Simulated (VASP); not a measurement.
# CoGe (R-3m) in VASP: further runs, part 2 of 2

VASP 6.6.1. The steps go on from the part before.

## Step 3: Single point, PBEsol, collinear spin, ferromagnetic start

Contents of INCAR:

```
SYSTEM = CoGe
PREC = Accurate
ENCUT = 520
EDIFF = 1E-7
ISMEAR = 0
SIGMA = 0.1
LREAL = .False.
LASPH = .True.
NELM = 150
ALGO = Normal
ISIF = 2
LWAVE = .False.
LCHARG = .False.
ISPIN = 2
MAGMOM = 2.04 0.19
LORBIT = 11
NUPDOWN = 2.25
LMAXMIX = 4
GGA = PS
NBANDS = 22
```

Contents of KPOINTS:

```
regular mesh
0
Gamma
  18 18 18
  0 0 0
```

Contents of POSCAR:

```
CoGe
1.0
   -1.4418352157     -1.4418352157     -3.4155250292
   -1.4418352157     -3.4155250292     -1.4418352157
   -3.4155250292     -1.4418352157     -1.4418352157
Co Ge
1 1
Direct
    0.0000000000      0.0000000000      0.0000000000
    0.5000000000      0.5000000000      0.5000000000
```

Potentials or basis: VASP PAW PBE potentials, release 64 (Co, Ge_d).

Launch:

```
$ cat potpaw_PBE.64/Co/POTCAR potpaw_PBE.64/Ge_d/POTCAR > POTCAR
$ mpirun -np 1 vasp_std > vasp.out
```

OUTCAR:

```text
SYSTEM = CoGe
   PREC = Accurate
   ENCUT = 520
   EDIFF = 1E-7
   ISMEAR = 0
   LREAL = .False.
   LASPH = .True.
   NELM = 150
   ISIF = 2
   ISPIN = 2
   LORBIT = 11
   NUPDOWN = 2.25
   GGA = PS

 ion  position               nearest neighbor table
   1  0.000  0.000  0.000-   2 2.43   2 2.43   2 2.43   2 2.43   2 2.43   2 2.43
   2  0.500  0.500  0.500-   1 2.43   1 2.43   1 2.43   1 2.43   1 2.43   1 2.43

  LATTYP: Found a trigonal (rhomboedric) cell.
 ALAT       =     3.9778874800
 COS(alpha) =     0.7538199755

  Lattice vectors:

 A1 = (  -1.4418352157,  -1.4418352157,  -3.4155250292)
 A2 = (  -1.4418352157,  -3.4155250292,  -1.4418352157)
 A3 = (  -3.4155250292,  -1.4418352157,  -1.4418352157)

Analysis of symmetry for initial positions (statically):
=====================================================================
 Subroutine PRICEL returns:
 Original cell was already a primitive cell.

 Routine SETGRP: Setting up the symmetry group for a
 trigonal (rhombohedral) supercell.

 Subroutine GETGRP returns: Found 12 space group operations
 (whereof 12 operations were pure point group operations)
 out of a pool of 12 trial point group operations.

The static configuration has the point symmetry D_3d.

Analysis of symmetry for dynamics (positions and initial velocities):
=====================================================================
 Subroutine PRICEL returns:
 Original cell was already a primitive cell.

 Routine SETGRP: Setting up the symmetry group for a
 trigonal (rhombohedral) supercell.

 Subroutine GETGRP returns: Found 12 space group operations
 (whereof 12 operations were pure point group operations)
 out of a pool of 12 trial point group operations.

The dynamic configuration has the point symmetry D_3d.

Analysis of structural, dynamic, and magnetic symmetry:
=====================================================================
 Subroutine PRICEL returns:
 Original cell was already a primitive cell.

 Routine SETGRP: Setting up the symmetry group for a
 trigonal (rhombohedral) supercell.

 Subroutine GETGRP returns: Found 12 space group operations
 (whereof 12 operations were pure point group operations)
[... 144 lines left out ...]
  ---------------------------------------------------
  ext. energy  EPLUGINS =         0.00000000
  ---------------------------------------------------
  free energy    TOTEN  =       -11.96067567 eV

  energy without entropy =      -11.94981416  energy(sigma->0) =      -11.95524491

 E-fermi :   9.5849     XC(G=0): -13.3107

 val. band max:       11.8178786733   @ k =  -0.2778  -0.4444   0.2222
 cond. band min:       9.5851354657   @ k =   0.2778   0.2778   0.1667
 fundamental gap:     -2.2327432076
 Fermi energy:        11.8273130002

 spin component 1

 k-point     1 :       0.0000    0.0000    0.0000
  band No.  band energies     occupation
      1     -14.0857      1.00000
      2     -14.0857      1.00000
      3     -14.0129      1.00000
      4     -13.9233      1.00000
      5     -13.9233      1.00000
      6      -3.7518      1.00000
[... 589 lines left out ...]
     21      31.8197      0.00000
     22      34.7647      0.00000

 [... further k-points ...]

 spin component 2

 k-point     1 :       0.0000    0.0000    0.0000
  band No.  band energies     occupation
      1     -14.0157      1.00000
      2     -14.0157      1.00000
      3     -13.9587      1.00000
      4     -13.8660      1.00000
      5     -13.8660      1.00000
      6      -3.3676      1.00000
[... 589 lines left out ...]
     21      32.3156      0.00000
     22      35.1938      0.00000

 [... further k-points ...]
[... 5 lines left out ...]
  --------------------------------------------------------------------------------------
  -------------------------------------------------------------------------------------
  Total        2.7607914      2.7607914      2.7607914      0.4004100      0.4004100      0.4004100
  in kB      180.2607961    180.2607961    180.2607961     26.1440326     26.1440326     26.1440326
  external PRESSURE =     180.2607961 kB  Pullay stress =       0.0000000 kB

 VOLUME and BASIS-vectors are now :
 -----------------------------------------------------------------------------
  energy-cutoff  :      520.00
  volume of cell :       24.54
      direct lattice vectors                 reciprocal lattice vectors
    -1.441835216 -1.441835216 -3.415525029     0.115971599  0.115971599 -0.390693630
    -1.441835216 -3.415525029 -1.441835216     0.115971599 -0.390693630  0.115971599
    -3.415525029 -1.441835216 -1.441835216    -0.390693630  0.115971599  0.115971599

 POSITION                                       TOTAL-FORCE (eV/Angst)
 -----------------------------------------------------------------------------------
      0.00000      0.00000      0.00000         0.000000      0.000000      0.000000
     -3.14960     -3.14960     -3.14960        -0.000000     -0.000000     -0.000000
 -----------------------------------------------------------------------------------
    total drift:                               -0.000000     -0.000000     -0.000000

  FREE ENERGIE OF THE ION-ELECTRON SYSTEM (eV)
  ---------------------------------------------------
  free  energy   TOTEN  =       -11.9606756697 eV

  energy  without entropy=      -11.9498141589  energy(sigma->0) =      -11.95524491

 total charge

# of ion       s       p       d       tot
------------------------------------------
    1        0.442   0.524   7.342   8.307
    2        1.158   1.285  10.122  12.565
--------------------------------------------------
tot          1.600   1.809  17.463  20.872

 magnetization (x)

# of ion       s       p       d       tot
------------------------------------------
    1        0.046   0.076   1.762   1.885
    2        0.070   0.133   0.030   0.233
--------------------------------------------------
tot          0.116   0.210   1.792   2.118
```

OSZICAR:

```text
N       E                     dE             d eps       ncg     rms          rms(c)
DAV:   1     0.136537400393E+03    0.13654E+03   -0.98803E+03 62056   0.260E+03
DAV:   2     0.180683739296E+01   -0.13473E+03   -0.12693E+03 52588   0.440E+02
DAV:   3    -0.133682667985E+02   -0.15175E+02   -0.14967E+02 57604   0.995E+01
DAV:   4    -0.137154992831E+02   -0.34723E+00   -0.34700E+00 58984   0.161E+01
DAV:   5    -0.137249422953E+02   -0.94430E-02   -0.94425E-02 65082   0.248E+00    0.136E+01
DAV:   6    -0.149071201423E+02   -0.11822E+01   -0.38649E+01 60732   0.629E+01    0.177E+01
DAV:   7    -0.119848074160E+02    0.29223E+01   -0.10169E+01 59318   0.402E+01    0.407E+00
DAV:   8    -0.119850391554E+02   -0.23174E-03   -0.22526E-01 70674   0.412E+00    0.197E+00
DAV:   9    -0.119643927698E+02    0.20646E-01   -0.28211E-02 70028   0.195E+00    0.614E-01
DAV:  10    -0.119611049987E+02    0.32878E-02   -0.65176E-03 75390   0.841E-01    0.165E-01
DAV:  11    -0.119607162717E+02    0.38873E-03   -0.72255E-04 74380   0.287E-01    0.684E-02
DAV:  12    -0.119606763938E+02    0.39878E-04   -0.86488E-05 82110   0.840E-02    0.377E-02
DAV:  13    -0.119606753977E+02    0.99608E-06   -0.45705E-06 66970   0.183E-02    0.263E-02
DAV:  14    -0.119606761196E+02   -0.72190E-06   -0.38101E-06 74552   0.172E-02    0.707E-03
DAV:  15    -0.119606758945E+02    0.22514E-06   -0.47083E-07 55374   0.718E-03    0.282E-03
DAV:  16    -0.119606757217E+02    0.17279E-06   -0.78515E-08 29146   0.292E-03    0.894E-04
DAV:  17    -0.119606756697E+02    0.51979E-07   -0.30732E-08 28484   0.117E-03
   1 F= -.11960676E+02 E0= -.11955245E+02  d E =-.108615E-01  mag=     2.2500
```

stdout:

```text
POSCAR found type information on POSCAR CoGe
 POSCAR found :  2 types and       2 ions
 scaLAPACK will be used
 -----------------------------------------------------------------------------
|                                                                             |
|                                                                             |
|     You enforced a specific xc type in the INCAR file but a different       |
|     I HOPE YOU KNOW WHAT YOU ARE DOING!                                     |
|                                                                             |
 -----------------------------------------------------------------------------

 LDA part: xc-table for (Slater+PW92), standard interpolation
 POSCAR, INCAR and KPOINTS ok, starting setup
 FFT: planning ... GRIDC
 FFT: planning ... GRID_SOFT
 FFT: planning ... GRID
 WAVECAR not read
 entering main loop
```

It took 37 min on 1 thread of Intel Xeon 8259CL, shared host; peak memory 0.58 GiB.

What came out:

- Free energy: -11.9607 eV
- Pressure: 18.0 GPa
- Net moment: 2.25 μB per cell
- Site moments: Co +1.89; Ge +0.23 μB
- Valence electrons inside the program's atomic spheres: Co 8.31; Ge 12.56

Stress tensor (GPa, compression positive):
```
18.03  2.61  2.61
 2.61 18.03  2.61
 2.61  2.61 18.03
```

Caveat: the cell stands under pressure; the PAW data sets were made with another functional, which shifts forces and pressure a little; the total moment is fixed, so each spin has its own Fermi level.

## Step 4: Single point, PBEsol, collinear spin, ferromagnetic start

Contents of INCAR:

```
PREC = Accurate
ENCUT = 520
EDIFF = 1E-7
ISMEAR = 0
SIGMA = 0.1
LREAL = False
LASPH = True
NELM = 150
ALGO = Normal
ISIF = 2
LWAVE = False
LCHARG = True
ISPIN = 2
MAGMOM = 1.16 0.04
LORBIT = 11
NUPDOWN = 1.12
LMAXMIX = 4
GGA = PS
LELF = True
LVHAR = True
NBANDS = 22
```

Contents of KPOINTS:

```
regular mesh
0
Gamma
  18 18 18
```

POSCAR is that of step 3.

Launch:

```
$ cat potpaw_PBE.64/Co/POTCAR potpaw_PBE.64/Ge_d/POTCAR > POTCAR
$ mpirun -np 1 vasp_std > vasp.out
```

Run time: 27 min. Hardware: 1 thread of Intel Xeon Platinum 8259CL at 2.50GHz (Skylake/Cascade Lake), shared host; peak memory 0.59 GiB.

Results (log left out):

| Item | Value |
| --- | --- |
| Free energy | -12.7091 eV |
| Pressure | 5.1 GPa |
| Net moment | 1.12 μB per cell |
| Site moments | Co +1.05; Ge +0.04 μB |
| Valence electrons inside the program's atomic spheres | Co 8.37; Ge 12.52 |

Stress tensor (GPa, compression positive):
```
5.09 2.05 2.05
2.05 5.09 2.05
2.05 2.05 5.09
```

Caveat: the cell stands under pressure; the PAW data sets were made with another functional, which shifts forces and pressure a little; the total moment is fixed, so each spin has its own Fermi level.

## Step 5: Summary

| fixed moment (μB) | pressure (GPa) | moment (μB) |
| --- | --- | --- |
| 1.88 | 13.1 | 1.88 |
| 2.25 | 18.0 | 2.25 |
| 1.12 | 5.1 | 1.12 |

Alike in all rows: task single point; level PBEsol; potentials or basis VASP PAW PBE potentials, release 64 (Co, Ge_d); spin collinear, ferromagnetic start; cell as given; k mesh 18 × 18 × 18; cutoff (eV) 520; smearing gaussian 0.1 eV.

Caveats: the cell stands under pressure; the PAW data sets were made with another functional, which shifts forces and pressure a little; the total moment is fixed, so each spin has its own Fermi level.

Total energies depend on the potentials used, so only differences within one code and one set of settings carry meaning.
